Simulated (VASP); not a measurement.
Consider the following.

```xyz
3
Lattice="2.0127 1.1620 6.4530 -2.0127 1.1620 6.4530 0.0000 -2.3241 6.4530" Properties=species:S:1:pos:R:3 pbc="T T T"
Cs     0.0000     0.0000     4.9393
Cs     0.0000     0.0000    14.4195
O      0.0000     0.0000     0.0000
```

The numbers are results of LDA (Ceperley-Alder, Perdew-Zunger) with spin-orbit coupling, VASP's LDA PAW potentials (set 64) (plane waves; VASP), not measurements. Settings: 520 eV cut-off, 6×6×6 Γ-centred mesh, Gaussian smearing of 0.050 eV, potentials Cs_sv O.

**Question.** The job: Cs2O (space group R-3m), 3 atoms, LDA+SOC, static run, 520 eV, 6×6×6 Γ-centred mesh, then bands along seven high-symmetry lines with 7 k-points each. Roughly how much core time does it take on a busy server core?

**Answer.** About 30 core-minutes (one run on a shared machine, a rough figure). It had 32 irreducible k-points in the mesh besides those on the lines, 32 bands, up to 4922 plane-wave coefficients per band (both spinor components together) and 18 electronic steps.

The structure comes from a computed database's Cs2O entry (R-3m); how it stands against other phases isn't given here. It was relaxed first, which changed the volume by -11 %.
